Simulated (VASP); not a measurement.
All values below come from PBE GGA, VASP's PBE PAW potentials (set 64) (plane waves; VASP).

Input for VASP

**KPOINTS**
```
Automatic
0
gamma
5 5 5
0.5 0.5 0.5
```

**INCAR**
```
SYSTEM  =  Al2O3
PREC  =  Accurate; ENCUT  =  400; LREAL  =  .FALSE.
LASPH  =  .TRUE.
EDIFF  =  1E-6; NELM  =  100; ALGO  =  Normal
ISMEAR  =  0; SIGMA  =  0.01
GGA  =  PE
IBRION  =  2; NSW  =  50; ISIF  =  2
EDIFFG  =  -0.005
LWAVE  =  .FALSE.; LCHARG  =  .FALSE.
```

POSCAR:
```
Al2O3
1
    2.3578280000     1.3612930000     4.2907620000
   -2.3578280000     1.3612930000     4.2907620000
    0.0000000000    -2.7225850000     4.2907620000
Al O
4 6
Direct
  0.1458420000   0.1465910000   0.1492520000
  0.8504890000   0.8483060000   0.8530340000
  0.3559200000   0.3477320000   0.3437070000
  0.6492500000   0.6550190000   0.6443430000
  0.9485110000   0.5535700000   0.2504810000
  0.0539630000   0.4425600000   0.7584020000
  0.2543190000   0.9409870000   0.5618990000
  0.7474020000   0.0602610000   0.4393940000
  0.5534300000   0.2487710000   0.9462730000
  0.4408740000   0.7562040000   0.0532150000
```

POTCAR, in this order: Al O (PBE.64 set). Program: vasp_std.

Output

OSZICAR:
```
       N       E                     dE             d eps       ncg     rms          rms(c)
DAV:   1     0.217003211123E+03    0.21700E+03   -0.22460E+04  3796   0.124E+03
DAV:   2    -0.716796160683E+02   -0.28868E+03   -0.28050E+03  4874   0.292E+02
DAV:   3    -0.825219872217E+02   -0.10842E+02   -0.10816E+02  4536   0.632E+01
DAV:   4    -0.826070559650E+02   -0.85069E-01   -0.84976E-01  4530   0.632E+00
DAV:   5    -0.826082019549E+02   -0.11460E-02   -0.11458E-02  4386   0.724E-01    0.175E+01
DAV:   6    -0.746124231942E+02    0.79958E+01   -0.33103E+01  4338   0.318E+01    0.614E+00
DAV:   7    -0.746089594710E+02    0.34637E-02   -0.74445E-01  4464   0.475E+00    0.328E+00
DAV:   8    -0.746245610848E+02   -0.15602E-01   -0.69007E-02  4326   0.219E+00    0.674E-01
DAV:   9    -0.746293024748E+02   -0.47414E-02   -0.16235E-02  4524   0.816E-01    0.313E-01
DAV:  10    -0.746298394115E+02   -0.53694E-03   -0.63088E-04  4476   0.174E-01    0.722E-02
DAV:  11    -0.746298271834E+02    0.12228E-04   -0.31448E-04  4518   0.105E-01    0.251E-02
DAV:  12    -0.746298302361E+02   -0.30526E-05   -0.23000E-05  4464   0.313E-02    0.503E-03
DAV:  13    -0.746298298769E+02    0.35920E-06   -0.40366E-06  4502   0.122E-02
   1 F= -.74629830E+02 E0= -.74629830E+02  d E =-.746298E+02
       N       E                     dE             d eps       ncg     rms          rms(c)
DAV:   1    -0.746259281572E+02    0.39021E-02   -0.46857E+01  3780   0.464E+01    0.123E+00
DAV:   2    -0.747166299451E+02   -0.90702E-01   -0.11841E+00  4536   0.681E+00    0.709E-01
DAV:   3    -0.747022878760E+02    0.14342E-01   -0.16939E-02  4536   0.111E+00    0.405E-01
DAV:   4    -0.746973408078E+02    0.49471E-02   -0.24491E-02  4518   0.118E+00    0.957E-02
DAV:   5    -0.746975595678E+02   -0.21876E-03   -0.42786E-03  4506   0.486E-01    0.522E-02
DAV:   6    -0.746975941456E+02   -0.34578E-04   -0.31129E-04  4530   0.117E-01    0.329E-02
DAV:   7    -0.746975874032E+02    0.67424E-05   -0.41690E-05  4470   0.545E-02    0.207E-02
DAV:   8    -0.746975928470E+02   -0.54439E-05   -0.47177E-05  4512   0.529E-02    0.136E-02
DAV:   9    -0.746975892736E+02    0.35735E-05   -0.12921E-05  4610   0.355E-02    0.374E-03
DAV:  10    -0.746975893755E+02   -0.10191E-06   -0.25905E-06  3676   0.107E-02
   2 F= -.74697589E+02 E0= -.74697589E+02  d E =-.677595E-01
       N       E                     dE             d eps       ncg     rms          rms(c)
DAV:   1    -0.747093213074E+02   -0.11732E-01   -0.46596E+00  3780   0.146E+01    0.380E-01
DAV:   2    -0.747177851067E+02   -0.84638E-02   -0.11205E-01  4536   0.210E+00    0.216E-01
DAV:   3    -0.747163628997E+02    0.14222E-02   -0.15876E-03  4530   0.343E-01    0.120E-01
DAV:   4    -0.747159286924E+02    0.43421E-03   -0.22355E-03  4512   0.351E-01    0.266E-02
DAV:   5    -0.747159522833E+02   -0.23591E-04   -0.39030E-04  4506   0.147E-01    0.151E-02
DAV:   6    -0.747159552466E+02   -0.29633E-05   -0.26412E-05  4530   0.341E-02    0.108E-02
DAV:   7    -0.747159543255E+02    0.92111E-06   -0.37606E-06  3952   0.188E-02
   3 F= -.74715954E+02 E0= -.74715954E+02  d E =-.861244E-01
       N       E                     dE             d eps       ncg     rms          rms(c)
DAV:   1    -0.747214129890E+02   -0.54577E-02   -0.30612E+00  3780   0.119E+01    0.287E-01
DAV:   2    -0.747270845010E+02   -0.56715E-02   -0.69216E-02  4536   0.166E+00    0.170E-01
DAV:   3    -0.747263425368E+02    0.74196E-03   -0.86963E-04  4536   0.257E-01    0.969E-02
DAV:   4    -0.747260740805E+02    0.26846E-03   -0.12352E-03  4512   0.269E-01    0.228E-02
DAV:   5    -0.747260870947E+02   -0.13014E-04   -0.22565E-04  4524   0.114E-01    0.146E-02
DAV:   6    -0.747260893755E+02   -0.22808E-05   -0.15538E-05  4524   0.257E-02    0.951E-03
DAV:   7    -0.747260887925E+02    0.58299E-06   -0.38036E-06  3926   0.193E-02
   4 F= -.74726089E+02 E0= -.74726089E+02  d E =-.101345E-01
       N       E                     dE             d eps       ncg     rms          rms(c)
DAV:   1    -0.747261242785E+02   -0.34903E-04   -0.13876E-02  3864   0.799E-01    0.190E-02
DAV:   2    -0.747261490382E+02   -0.24760E-04   -0.30675E-04  4536   0.110E-01    0.117E-02
DAV:   3    -0.747261454343E+02    0.36040E-05   -0.41937E-06  4226   0.179E-02    0.647E-03
DAV:   4    -0.747261441792E+02    0.12551E-05   -0.51663E-06  4512   0.172E-02    0.143E-03
DAV:   5    -0.747261442448E+02   -0.65666E-07   -0.92763E-07  2514   0.734E-03
   5 F= -.74726144E+02 E0= -.74726144E+02  d E =-.101899E-01
       N       E                     dE             d eps       ncg     rms          rms(c)
DAV:   1    -0.747267532516E+02   -0.60907E-03   -0.34103E-01  3804   0.399E+00    0.947E-02
DAV:   2    -0.747273704370E+02   -0.61719E-03   -0.75819E-03  4536   0.552E-01    0.579E-02
DAV:   3    -0.747272942593E+02    0.76178E-04   -0.95814E-05  4536   0.860E-02    0.347E-02
DAV:   4    -0.747272627891E+02    0.31470E-04   -0.16735E-04  4506   0.100E-01    0.103E-02
DAV:   5    -0.747272627819E+02    0.72287E-08   -0.30579E-05  4524   0.461E-02    0.488E-03
DAV:   6    -0.747272632890E+02   -0.50712E-06   -0.48939E-06  4422   0.151E-02
   6 F= -.74727263E+02 E0= -.74727263E+02  d E =-.111904E-02
       N       E                     dE             d eps       ncg     rms          rms(c)
DAV:   1    -0.747272632829E+02   -0.50103E-06   -0.24804E-05  4284   0.344E-02    0.281E-03
DAV:   2    -0.747272633396E+02   -0.56680E-07   -0.82701E-07  2538   0.599E-03
   7 F= -.74727263E+02 E0= -.74727263E+02  d E =-.111909E-02
       N       E                     dE             d eps       ncg     rms          rms(c)
DAV:   1    -0.747273111400E+02   -0.47857E-04   -0.28734E-02  3852   0.116E+00    0.257E-02
DAV:   2    -0.747273615360E+02   -0.50396E-04   -0.61208E-04  4536   0.156E-01    0.158E-02
DAV:   3    -0.747273556307E+02    0.59052E-05   -0.74082E-06  4530   0.234E-02    0.941E-03
DAV:   4    -0.747273531885E+02    0.24422E-05   -0.12077E-05  4524   0.272E-02    0.267E-03
DAV:   5    -0.747273532260E+02   -0.37489E-07   -0.20816E-06  3260   0.116E-02
   8 F= -.74727353E+02 E0= -.74727353E+02  d E =-.898864E-04
       N       E                     dE             d eps       ncg     rms          rms(c)
DAV:   1    -0.747273534310E+02   -0.24249E-06   -0.10722E-04  4128   0.712E-02    0.199E-03
DAV:   2    -0.747273536265E+02   -0.19552E-06   -0.23288E-06  3522   0.980E-03
   9 F= -.74727354E+02 E0= -.74727354E+02  d E =-.902869E-04
       N       E                     dE             d eps       ncg     rms          rms(c)
DAV:   1    -0.747273653436E+02   -0.11913E-04   -0.74777E-03  3852   0.586E-01    0.131E-02
DAV:   2    -0.747273764057E+02   -0.11062E-04   -0.14009E-04  4536   0.749E-02    0.731E-03
DAV:   3    -0.747273749007E+02    0.15049E-05   -0.17439E-06  3066   0.117E-02    0.416E-03
DAV:   4    -0.747273744565E+02    0.44425E-06   -0.29867E-06  3778   0.130E-02
  10 F= -.74727374E+02 E0= -.74727374E+02  d E =-.208300E-04
```

File OUTCAR:
```
------------------------ aborting loop because EDIFF is reached ----------------------------------------
  FORCE on cell =-STRESS in cart. coord.  units (eV):
  Direction    XX          YY          ZZ          XY          YZ          ZX
  --------------------------------------------------------------------------------------
  Total        4.4316169      4.4296179      3.9849255     -0.0021206     -0.0006319     -0.0009652
  in kB       85.9257807     85.8870229     77.2647639     -0.0411173     -0.0122518     -0.0187147
  external PRESSURE =      83.0258558 kB  Pullay stress =       0.0000000 kB
  volume of cell :       82.63
      direct lattice vectors                 reciprocal lattice vectors
     2.357828000  1.361293000  4.290762000     0.212059573  0.122432649  0.077686269
    -2.357828000  1.361293000  4.290762000    -0.212059573  0.122432649  0.077686269
     0.000000000 -2.722585000  4.290762000     0.000000000 -0.244865297  0.077686298
 POSITION                                       TOTAL-FORCE (eV/Angst)
 -----------------------------------------------------------------------------------
      0.00005      0.00011      1.90530        -0.001262     -0.003401      0.002696
     -0.00000     -0.00003     10.96697        -0.000028      0.002070     -0.002854
     -0.00002      0.00000      4.53034         0.000558     -0.000726      0.003077
      0.00000     -0.00006      8.34187        -0.000435      0.001568     -0.000784
      0.91054      1.36118      7.50874         0.004458     -0.000856      0.001004
     -0.91067     -1.36120      5.36360        -0.001286      0.001338     -0.001476
     -1.63433      0.10809      7.50905        -0.001184     -0.000809     -0.002812
      1.63446     -0.10809      5.36322        -0.001889      0.001829      0.003045
      0.72343     -1.46929      7.50882         0.000436     -0.000422     -0.000972
     -0.72347      1.46930      5.36353         0.000632     -0.000592     -0.000923
 -----------------------------------------------------------------------------------
    total drift:                                0.000074      0.000285      0.000850
  FREE ENERGIE OF THE ION-ELECTRON SYSTEM (eV)
  ---------------------------------------------------
  free  energy   TOTEN  =       -74.7273744565 eV

  energy  without entropy=      -74.7273744565  energy(sigma->0) =      -74.72737446

 reached required accuracy - stopping structural energy minimisation
```
(Selected blocks of OUTCAR.)

File CONTCAR:
```
Al2O3
   1.00000000000000
     2.3578280000000000    1.3612930000000001    4.2907620000000000
    -2.3578280000000000    1.3612930000000001    4.2907620000000000
     0.0000000000000000   -2.7225850000000000    4.2907620000000000
  Al              O
     4     6
Direct
     0.1480386703098213    0.1480187284566816    0.1479887829588926
     0.8519788506477149    0.8519800617381356    0.8519898868617560
     0.3519417146194647    0.3519493130135484    0.3519449669537207
     0.6480419771354438    0.6480406576759420    0.6480633078303085
     0.9430677215005997    0.5568897707109952    0.2500210568442370
     0.0569065637455065    0.4431379073336523    0.7499890670821625
     0.2500083689257191    0.9431581582233298    0.5568832259831437
     0.7500170372715306    0.0568128714317673    0.4431158559198393
     0.5568540133861035    0.2500323402288203    0.9431114352480681
     0.4431450824581097    0.7499811911871251    0.0568924143178644
```

At this cut-off the stress carries a Pulay error, which pulls relaxed volumes low.

The structure is corundum, from a computed database's Al2O3 entry, with the cell scaled to a volume below equilibrium, hence the large positive pressure; how it stands against other phases isn't given here. In the starting cell atoms are displaced from their ideal sites. This run relaxes the ions in a fixed cell. The run is one of a series of settings (EDIFFG = -0.005, IBRION = 2, NSW = 50 against the base run), some of them coarse on purpose.
